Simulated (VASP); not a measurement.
Computed with LDA (Ceperley-Alder, Perdew-Zunger), VASP's LDA PAW potentials (set 64) (plane waves; VASP 6.6.1).

VASP input:

**POSCAR**
```
ZnS
1
    3.7217250000     0.0000000000     0.0000000000
   -1.8608630000     3.2231080000     0.0000000000
    0.0000000000     0.0000000000    12.1674350000
Zn S
4 4
Direct
  0.6666670000   0.3333330000   0.7499300000
  0.3333330000   0.6666670000   0.2499300000
  0.0000000000   0.0000000000   0.5000000000
  0.0000000000   0.0000000000   0.0000000000
  0.6666670000   0.3333330000   0.9377300000
  0.3333330000   0.6666670000   0.4377300000
  0.0000000000   0.0000000000   0.6873400000
  0.0000000000   0.0000000000   0.1873400000
```

### KPOINTS
```
Automatic mesh
0
Gamma
8 8 3
0 0 0
```

### INCAR
```
# general
SYSTEM   =  ZnS
PREC     =  Accurate
ENCUT    =  300
LREAL    =  F   # projection in real space or not
LASPH    =  T   # aspherical one-centre terms

# electronic loop
EDIFF    =  1E-6   # SCF stop (eV)
NELM     =  100   # most electronic steps
ALGO     =  Normal   # blocked Davidson
LMAXMIX  =  4   # l cut-off of mixed one-centre charges

# smearing
ISMEAR   =  -1   # Fermi-Dirac
SIGMA    =  0.02   # width (eV)

# ions
ISIF     =  2   # forces and stress, cell fixed

# output
LWAVE    =  F
LCHARG   =  F
```

POTCAR, in this order: Zn S (LDA.64 set). Program: vasp_std.

The run wrote:

### OUTCAR
```
 ion  position               nearest neighbor table
   1  0.667  0.333  0.750-   7 2.28   7 2.28   7 2.28   5 2.29
   2  0.333  0.667  0.250-   8 2.28   8 2.28   8 2.28   6 2.29
   3  0.000  0.000  0.500-   6 2.28   6 2.28   6 2.28   7 2.28
   4  0.000  0.000  0.000-   5 2.28   5 2.28   5 2.28   8 2.28
   5  0.667  0.333  0.938-   4 2.28   4 2.28   4 2.28   1 2.29
   6  0.333  0.667  0.438-   3 2.28   3 2.28   3 2.28   2 2.29
   7  0.000  0.000  0.687-   3 2.28   1 2.28   1 2.28   1 2.28
   8  0.000  0.000  0.187-   4 2.28   2 2.28   2 2.28   2 2.28
  LATTYP: Found a hexagonal cell.
 ALAT       =     3.7217250000
 C/A-ratio  =     3.2692998542
 Subroutine PRICEL returns:
 Original cell was already a primitive cell.
 Subroutine GETGRP returns: Found 12 space group operations
The static configuration has the point symmetry C_3v.
 The point group associated with its full space group is C_6v.
The dynamic configuration has the point symmetry C_3v.
 Subroutine INISYM returns: Found 12 space group operations
 Subroutine IBZKPT returns following result:
 Found     20 irreducible k-points:

 Following reciprocal coordinates:
            Coordinates               Weight
  0.000000  0.000000  0.000000      1.000000
  0.125000  0.000000  0.000000      6.000000
  0.250000  0.000000  0.000000      6.000000
  0.375000 -0.000000  0.000000      6.000000
  0.500000  0.000000  0.000000      3.000000
  0.125000  0.125000  0.000000      6.000000
  0.250000  0.125000  0.000000     12.000000
  0.375000  0.125000  0.000000     12.000000
  0.250000  0.250000  0.000000      6.000000
  0.375000  0.250000  0.000000      6.000000
  0.000000  0.000000  0.333333      2.000000
  0.125000  0.000000  0.333333     12.000000
  0.250000  0.000000  0.333333     12.000000
  0.375000 -0.000000  0.333333     12.000000
  0.500000  0.000000  0.333333      6.000000
  0.125000  0.125000  0.333333     12.000000
  0.250000  0.125000  0.333333     24.000000
  0.375000  0.125000  0.333333     24.000000
  0.250000  0.250000  0.333333     12.000000
  0.375000  0.250000  0.333333     12.000000
   k-points           NKPTS =     20   k-points in BZ     NKDIM =     20   number of bands    NBANDS=     43
   number of dos      NEDOS =    301   number of ions     NIONS =      8
   total plane-waves  NPLWV =  40320
   dimension x,y,z NGX =    24 NGY =   24 NGZ =   70
   dimension x,y,z NGXF=    48 NGYF=   48 NGZF=  140
   ions per type =               4   4
   PREC   = accura    normal or accurate (medium, high low for compatibility)
   ISTART =      0    job   : 0-new  1-cont  2-samecut
   ICHARG =      2    charge: 1-file 2-atom 10-const
   ISPIN  =      1    spin polarized calculation?
   LNONCOLLINEAR =      F non collinear calculations
   LSORBIT =      F    spin-orbit coupling
   INIWAV =      1    electr: 0-lowe 1-rand  2-diag
   ENCUT  =  300.0 eV  22.05 Ry    4.70 a.u.   5.26  5.26 17.18*2*pi/ulx,y,z
   NELM   =    100;   NELMIN=  2; NELMDL= -5     # of ELM steps
   EDIFF  = 0.1E-05   stopping-criterion for ELM
   LREAL  =      F    real-space projection
   NLSPLINE    = F    spline interpolate recip. space projectors
   LMAXMIX     =    4 max onsite mixed and CHGCAR
   VOSKOWN=      0    Vosko Wilk Nusair interpolation
   EDIFFG = 0.1E-04   stopping-criterion for IOM
   NSW    =      0    number of steps for IOM
   NBLOCK =      1;   KBLOCK =      1    inner block; outer block
   IBRION =     -1    ionic relax: 0-MD 1-quasi-New 2-CG
   NFREE  =      0    steps in history (QN), initial steepest desc. (CG)
   ISIF   =      2    stress and relaxation
   ISYM   =      2    0-nonsym 1-usesym 2-fastsym
   TEIN   =    0.0    initial temperature
   TEBEG  =    0.0;   TEEND  =   0.0 temperature during run
   SMASS  =  -3.00    Nose mass-parameter (am)
   PSTRESS=    0.0 pullay stress
...
```

### OSZICAR
```
       N       E                     dE             d eps       ncg     rms          rms(c)
DAV:   1     0.462372590968E+03    0.46237E+03   -0.24737E+04  1720   0.141E+03
DAV:   2     0.192908899127E+02   -0.44308E+03   -0.43120E+03  1809   0.352E+02
DAV:   3    -0.327781318128E+02   -0.52069E+02   -0.51693E+02  1910   0.125E+02
DAV:   4    -0.345206452195E+02   -0.17425E+01   -0.17383E+01  2064   0.234E+01
DAV:   5    -0.345488818263E+02   -0.28237E-01   -0.28216E-01  2005   0.303E+00    0.165E+01
DAV:   6    -0.327974931785E+02    0.17514E+01   -0.39771E+00  2516   0.447E+01    0.123E+01
DAV:   7    -0.329406571655E+02   -0.14316E+00   -0.60050E+00  1869   0.966E+00    0.363E+00
DAV:   8    -0.327983427521E+02    0.14231E+00   -0.43552E-01  2142   0.514E+00    0.130E+00
DAV:   9    -0.327860639895E+02    0.12279E-01   -0.17042E-01  2157   0.289E+00    0.457E-01
DAV:  10    -0.327860614149E+02    0.25746E-05   -0.40372E-03  1996   0.805E-01    0.352E-01
DAV:  11    -0.327861090837E+02   -0.47669E-04   -0.42233E-04  2269   0.170E-01    0.292E-01
DAV:  12    -0.327862264138E+02   -0.11733E-03   -0.50860E-04  2493   0.272E-01    0.100E-01
DAV:  13    -0.327861134218E+02    0.11299E-03   -0.32078E-04  2269   0.293E-01    0.566E-02
DAV:  14    -0.327861138938E+02   -0.47196E-06   -0.98977E-05  2338   0.703E-02    0.321E-02
DAV:  15    -0.327861143671E+02   -0.47332E-06   -0.78180E-06  1781   0.243E-02
   1 F= -.32786114E+02 E0= -.32786114E+02  d E =-.593833E-11
```

File OUTCAR:
```
------------------------ aborting loop because EDIFF is reached ----------------------------------------
  FORCE on cell =-STRESS in cart. coord.  units (eV):
  Direction    XX          YY          ZZ          XY          YZ          ZX
  --------------------------------------------------------------------------------------
  Total        1.3569666      1.3569662      1.4727739     -0.0000002      0.0000000      0.0000000
  in kB       14.8957219     14.8957182     16.1669644     -0.0000023      0.0000000      0.0000000
  external PRESSURE =      15.3194682 kB  Pullay stress =       0.0000000 kB
  volume of cell :      145.95
      direct lattice vectors                 reciprocal lattice vectors
     3.721725000  0.000000000  0.000000000     0.268692609  0.155129811  0.000000000
    -1.860863000  3.223108000  0.000000000     0.000000000  0.310259538  0.000000000
     0.000000000  0.000000000 12.167435000     0.000000000  0.000000000  0.082186591
  FREE ENERGIE OF THE ION-ELECTRON SYSTEM (eV)
  ---------------------------------------------------
  free  energy   TOTEN  =       -32.7861143671 eV

  energy  without entropy=      -32.7861143671  energy(sigma->0) =      -32.78611437
```
(Selected blocks of OUTCAR.)

At this cut-off the stress carries a Pulay error, which pulls relaxed volumes low.

The structure is the 4H polytype of ZnS (P6_3mc), from a computed database's entry with the cell scaled; how it stands against other phases isn't given here. The cell was not relaxed at this level, and the positive pressure shows that it is compressed. The run is one of a series of settings (GGA removed, POTCAR Zn S (LDA.64 set) against the base run), some of them coarse on purpose.
